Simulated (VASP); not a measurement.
# SbPd (F-43m) in VASP: notebook

SbPd is run at these levels: r2SCAN; tasks: single point.

Everything below comes from runs of VASP 6.6.1. Logs are shortened: lines on timing, memory, paths and dates and some standing lists are left out, and cuts for length are marked.

### 1 The cell of the first run

Symmetry: F-43m, No. 216, cubic system. The conventional cell has a = 5.956 Å, b = 5.956 Å, c = 5.956 Å, α = 90.00°, β = 90.00°, γ = 90.00°. Pd (site symmetry -43m) has 4 Sb at 2.58 Å within 3.4 Å. Within 3.4 Å of Sb (site symmetry -43m) lie 4 Pd at 2.58 Å.

### 2 Single point, r2SCAN

POSCAR reads:

```
SbPd
1.0
    0.0000000000      2.9778418544      2.9778418544
    2.9778418544      0.0000000000      2.9778418544
    2.9778418544      2.9778418544      0.0000000000
Pd Sb
1 1
Direct
    0.0000000000      0.0000000000      0.0000000000
    0.2500000000      0.2500000000      0.2500000000
```

INCAR.step1 reads:

```
SYSTEM = SbPd
PREC = Accurate
ENCUT = 550
ISMEAR = 0
SIGMA = 0.01
LREAL = .FALSE.
LASPH = .TRUE.
NELM = 120
NBANDS = 14
GGA = PE
ALGO = Normal
EDIFF = 1E-5
LWAVE = .TRUE.
LCHARG = .FALSE.
GGA_COMPAT = .FALSE.
```

INCAR.step2 reads:

```
SYSTEM = SbPd
PREC = Accurate
ENCUT = 550
EDIFF = 1E-6
ISMEAR = 0
SIGMA = 0.01
LREAL = .FALSE.
LASPH = .TRUE.
NELM = 120
ALGO = Normal
ISIF = 2
LWAVE = .FALSE.
LCHARG = .FALSE.
METAGGA = R2SCAN
LMIXTAU = .TRUE.
NBANDS = 14
ISTART = 1
GGA_COMPAT = .FALSE.
```

KPOINTS reads:

```
Automatic mesh
0
G
  10 10 10
  0 0 0
```

Potentials or basis: VASP PAW PBE potentials, release 64 (Pd, Sb).

Started as:

```sh
$ cat potpaw_PBE.64/Pd/POTCAR potpaw_PBE.64/Sb/POTCAR > POTCAR
$ cp INCAR.step1 INCAR
$ mpirun -np 1 vasp_std > vasp.out
$ cp INCAR.step2 INCAR
$ mpirun -np 1 vasp_std > vasp.out
```

OUTCAR:

```text
SYSTEM = SbPd
   PREC = Accurate
   ENCUT = 550
   EDIFF = 1E-6
   ISMEAR = 0
   LREAL = .FALSE.
   LASPH = .TRUE.
   NELM = 120
   ISIF = 2
   METAGGA = R2SCAN
   ISTART = 1

 ion  position               nearest neighbor table
   1  0.000  0.000  0.000-   2 2.58   2 2.58   2 2.58   2 2.58
   2  0.250  0.250  0.250-   1 2.58   1 2.58   1 2.58   1 2.58

  LATTYP: Found a face centered cubic cell.
 ALAT       =     5.9556837088

  Lattice vectors:

 A1 = (   0.0000000000,   2.9778418544,   2.9778418544)
 A2 = (   2.9778418544,   0.0000000000,   2.9778418544)
 A3 = (   2.9778418544,   2.9778418544,   0.0000000000)

Analysis of symmetry for initial positions (statically):
=====================================================================
 Subroutine PRICEL returns:
 Original cell was already a primitive cell.

 Routine SETGRP: Setting up the symmetry group for a
 face centered cubic supercell.

 Subroutine GETGRP returns: Found 24 space group operations
 (whereof 24 operations were pure point group operations)
 out of a pool of 48 trial point group operations.

The static configuration has the point symmetry T_d .

Analysis of symmetry for dynamics (positions and initial velocities):
=====================================================================
 Subroutine PRICEL returns:
 Original cell was already a primitive cell.

 Routine SETGRP: Setting up the symmetry group for a
 face centered cubic supercell.

 Subroutine GETGRP returns: Found 24 space group operations
 (whereof 24 operations were pure point group operations)
 out of a pool of 48 trial point group operations.

The dynamic configuration has the point symmetry T_d .

 Subroutine INISYM returns: Found 24 space group operations
 (whereof 24 operations are pure point group operations),
 and found     1 'primitive' translations

----------------------------------------------------------------------------------------

                                     Primitive cell

  volume of cell :      52.8123

  direct lattice vectors                    reciprocal lattice vectors
     0.000000000  2.977841854  2.977841854    -0.167906835  0.167906835  0.167906835
     2.977841854  0.000000000  2.977841854     0.167906835 -0.167906835  0.167906835
     2.977841854  2.977841854  0.000000000     0.167906835  0.167906835 -0.167906835

  length of vectors
[... 89 lines left out ...]
   ISYM   =      2    0-nonsym 1-usesym 2-fastsym
   POTIM  = 0.5000    time-step for ionic-motion
   TEBEG  =    0.0;   TEEND  =   0.0 temperature during run
   PSTRESS=    0.0 pullay stress
   NELECT =      15.0000    total number of electrons
   NUPDOWN=      -1.0000    fix difference up-down
   EMIN   =  10.00;   EMAX   =-10.00  energy-range for DOS
   EFERMI =   0.00;   METHOD = LEGACY
   ISMEAR =     0;   SIGMA  =   0.01  broadening in eV -4-tet -1-fermi 0-gaus
   EFERMI_NEDOS =   21; number of points for ismear=-14 and -15
   IALGO  =     38    algorithm
   IMIX   =      4    mixing-type and parameters
     AMIX     =   0.40;   BMIX     =  1.00
     AMIX_MAG =   1.60;   BMIX_MAG =  1.00
  volume/ion in A,a.u.               =      26.41       178.20
  Fermi-wavevector in a.u.,A,eV,Ry     =   1.076119  2.033570 15.755983  1.158032
  Thomas-Fermi vector in A             =   2.211994
   LORBIT       =      0    0 simple, 1 ext, 2 COOP (PROOUT), +10 PAW based schemes
   METAGGA = R2SCAN    functional components
   LHFCALC =     F    Hartree Fock is set to
   AEXX    =    0.0000 exact exchange contribution
   IVDW    =     0    specifies the selected vdW correction
   LEPSILON=     F    determine dielectric tensor
   LRPA    =     F    only Hartree local field effects (RPA)
 non-spin polarized calculation
 Gauss-broadening in eV      SIGMA  =   0.01
  energy-cutoff  :      550.00
  volume of cell :       52.81
 maximum number of plane-waves:      1572
   NGX = 17   NGY = 17   NGZ = 17

 number of electron      14.9999998 magnetization

 Free energy of the ion-electron system (eV)
  ---------------------------------------------------
  ext. energy  EPLUGINS =         0.00000000
  ---------------------------------------------------
  free energy    TOTEN  =       -48.74705430 eV

  energy without entropy =      -48.74700758  energy(sigma->0) =      -48.74703094

 E-fermi :   5.8159     XC(G=0): -10.3746

 val. band max:        5.8007090354   @ k =  -0.4000   0.2000   0.0000
 cond. band min:       5.8243214033   @ k =  -0.4000   0.4000   0.0000
 fundamental gap:      0.0236123680
 Fermi energy:         5.8158537215

 k-point     1 :       0.0000    0.0000    0.0000
  band No.  band energies     occupation
      1      -5.1639      2.00000
      2       1.4085      2.00000
      3       1.4085      2.00000
      4       1.4085      2.00000
      5       2.7466      2.00000
      6       2.7466      2.00000
      7       9.5645      0.00000
      8       9.5645      0.00000
      9       9.5645      0.00000
     10      10.5901      0.00000
     11      12.5866      0.00000
     12      12.5866      0.00000
     13      12.5866      0.00000
     14      16.0693      0.00000
[... 377 lines left out ...]
      1      -3.9796      2.00000
      2       0.9435      2.00000
      3       1.9894      2.00000
      4       1.9939      2.00000
      5       2.6814      2.00000
      6       2.8635      2.00000
      7       4.9359      2.00000
      8       5.9769      0.00000
      9       6.1252      0.00000
     10      10.8190      0.00000
     11      11.7813      0.00000
     12      16.0899      0.00000
     13      16.5009      0.00000
     14      18.3476      0.00000

 [... further k-points ...]

------------------------ aborting loop because EDIFF is reached ----------------------------------------

  FORCE on cell =-STRESS in cart. coord.  units (eV):
  Direction    XX          YY          ZZ          XY          YZ          ZX
  --------------------------------------------------------------------------------------
  -------------------------------------------------------------------------------------
  Total       -0.0374613     -0.0374613     -0.0374613      0.0000000      0.0000000     -0.0000000
  in kB       -1.1364710     -1.1364710     -1.1364710      0.0000000      0.0000000     -0.0000000
  external PRESSURE =      -1.1364710 kB  Pullay stress =       0.0000000 kB

 VOLUME and BASIS-vectors are now :
 -----------------------------------------------------------------------------
  energy-cutoff  :      550.00
  volume of cell :       52.81
      direct lattice vectors                 reciprocal lattice vectors
     0.000000000  2.977841854  2.977841854    -0.167906835  0.167906835  0.167906835
     2.977841854  0.000000000  2.977841854     0.167906835 -0.167906835  0.167906835
     2.977841854  2.977841854  0.000000000     0.167906835  0.167906835 -0.167906835

 POSITION                                       TOTAL-FORCE (eV/Angst)
 -----------------------------------------------------------------------------------
      0.00000      0.00000      0.00000        -0.000000     -0.000000     -0.000000
      1.48892      1.48892      1.48892         0.000000      0.000000      0.000000
 -----------------------------------------------------------------------------------
    total drift:                               -0.000000     -0.000000     -0.000000

  FREE ENERGIE OF THE ION-ELECTRON SYSTEM (eV)
  ---------------------------------------------------
  free  energy   TOTEN  =       -48.7470542997 eV

  energy  without entropy=      -48.7470075769  energy(sigma->0) =      -48.74703094
```

OSZICAR.step1:

```text
N       E                     dE             d eps       ncg     rms          rms(c)
DAV:   1     0.710700493961E+02    0.71070E+02   -0.59676E+03  1316   0.904E+02
DAV:   2    -0.749770115755E+01   -0.78568E+02   -0.72313E+02  1550   0.186E+02
DAV:   3    -0.956328501886E+01   -0.20656E+01   -0.20560E+01  1628   0.333E+01
DAV:   4    -0.958320588348E+01   -0.19921E-01   -0.19918E-01  1634   0.346E+00
DAV:   5    -0.958370241905E+01   -0.49654E-03   -0.49653E-03  1682   0.555E-01    0.524E+00
DAV:   6    -0.949802836040E+01    0.85674E-01   -0.61371E-01  1538   0.749E+00    0.259E+00
DAV:   7    -0.946510397634E+01    0.32924E-01   -0.12563E-01  1406   0.346E+00    0.181E+00
DAV:   8    -0.945439177455E+01    0.10712E-01   -0.24038E-02  1556   0.146E+00    0.174E-01
DAV:   9    -0.945433675740E+01    0.55017E-04   -0.60821E-04  1592   0.175E-01    0.122E-01
DAV:  10    -0.945438047481E+01   -0.43717E-04   -0.19423E-04  1526   0.816E-02    0.132E-02
DAV:  11    -0.945438633467E+01   -0.58599E-05   -0.15995E-05  1354   0.328E-02
   1 F= -.94543863E+01 E0= -.94543733E+01  d E =-.260186E-04
```

It took 82 s on 1 thread of Intel Xeon 8481C, shared host; peak memory 0.21 GiB.

Results:

| Quantity | Value |
| --- | --- |
| Free energy | -48.7471 eV |
| Pressure | -0.1 GPa |
| Band gap on the k mesh | zero (an odd number of electrons rules out a gap without spin polarisation) |

Levels at points of the mesh, in eV from the Fermi level:
```tsv
k point	band 5	band 6	band 7	band 8	band 9	band 10
(0.00, 0.00, 0.00)	-3.07	-3.07	3.75	3.75	3.75	4.77
(0.50, 0.00, 0.00)	-3.00	-3.00	-2.58	1.89	1.89	5.06
(0.50, 0.50, 0.00)	-2.92	-2.75	-2.02	-0.51	-0.51	4.68
```

Caveat: the PAW data sets were made with another functional, which shifts forces and pressure a little; spin-orbit coupling is left out, which moves the levels of the heavy elements; an odd number of electrons without spin polarisation forces a metal; a magnetic or distorted state may lie lower.

### 3 Single point, r2SCAN

This run uses another cell than the first one, of 27.14 Å³/atom.

POSCAR reads:

```
SbPd
1.0
    0.0000000000      3.0050591964      3.0050591964
    3.0050591964      0.0000000000      3.0050591964
    3.0050591964      3.0050591964      0.0000000000
Pd Sb
1 1
Direct
    0.0000000000      0.0000000000      0.0000000000
    0.2500000000      0.2500000000      0.2500000000
```

INCAR.step1 reads:

```
SYSTEM = SbPd
ALGO     = Normal         ! electronic algorithm
EDIFF    = 1E-5           ! SCF threshold, eV
ENCUT    = 550            ! plane-wave cutoff, eV
GGA      = PE             ! functional
GGA_COMPAT= .FALSE.      
ISMEAR   = 0              ! smearing method
LASPH    = .TRUE.         ! aspherical terms in the spheres
LCHARG   = .FALSE.        ! write CHGCAR
LREAL    = .FALSE.        ! projectors in reciprocal space
LWAVE    = .TRUE.         ! write WAVECAR
NBANDS   = 14             ! bands
NELM     = 120            ! most SCF steps
PREC     = Accurate       ! precision mode
SIGMA    = 0.05           ! smearing width, eV
```

INCAR.step2 reads:

```
SYSTEM = SbPd
ALGO     = Normal         ! electronic algorithm
EDIFF    = 1E-6           ! SCF threshold, eV
ENCUT    = 550            ! plane-wave cutoff, eV
GGA_COMPAT= .FALSE.      
ISIF     = 2              ! what is computed and relaxed
ISMEAR   = 0              ! smearing method
ISTART   = 1            
LASPH    = .TRUE.         ! aspherical terms in the spheres
LCHARG   = .FALSE.        ! write CHGCAR
LMIXTAU  = .TRUE.       
LREAL    = .FALSE.        ! projectors in reciprocal space
LWAVE    = .FALSE.        ! write WAVECAR
METAGGA  = R2SCAN         ! meta-GGA
NBANDS   = 14             ! bands
NELM     = 120            ! most SCF steps
PREC     = Accurate       ! precision mode
SIGMA    = 0.05           ! smearing width, eV
```

KPOINTS reads:

```
k-points
0
G
  10 10 10
  0 0 0
```

Potentials or basis: VASP PAW PBE potentials, release 64 (Pd, Sb).

Started as:

```sh
$ cat potpaw_PBE.64/Pd/POTCAR potpaw_PBE.64/Sb/POTCAR > POTCAR
$ cp INCAR.step1 INCAR
$ mpirun -np 1 vasp_std > vasp.out
$ cp INCAR.step2 INCAR
$ mpirun -np 1 vasp_std > vasp.out
```

Run time: 2.3 min. Hardware: 1 thread of Intel Xeon 8481C, shared host; peak memory 0.24 GiB.

Results (log left out):

```
Free energy            : -48.7373 eV
Pressure               : -2.2 GPa
Band gap on the k mesh : zero (an odd number of electrons rules out a gap without spin polarisation)
```

Levels at points of the mesh, in eV from the Fermi level:
```tsv
k point	band 5	band 6	band 7	band 8	band 9	band 10
(0.00, 0.00, 0.00)	-3.00	-3.00	3.58	3.58	3.58	4.59
(0.50, 0.00, 0.00)	-2.93	-2.93	-2.54	1.80	1.80	4.93
(0.50, 0.50, 0.00)	-2.85	-2.68	-2.00	-0.50	-0.50	4.59
```

Caveat: the PAW data sets were made with another functional, which shifts forces and pressure a little; spin-orbit coupling is left out, which moves the levels of the heavy elements; an odd number of electrons without spin polarisation forces a metal; a magnetic or distorted state may lie lower.

The gap in the log of VASP goes by the Fermi energy; the results here count the filled bands.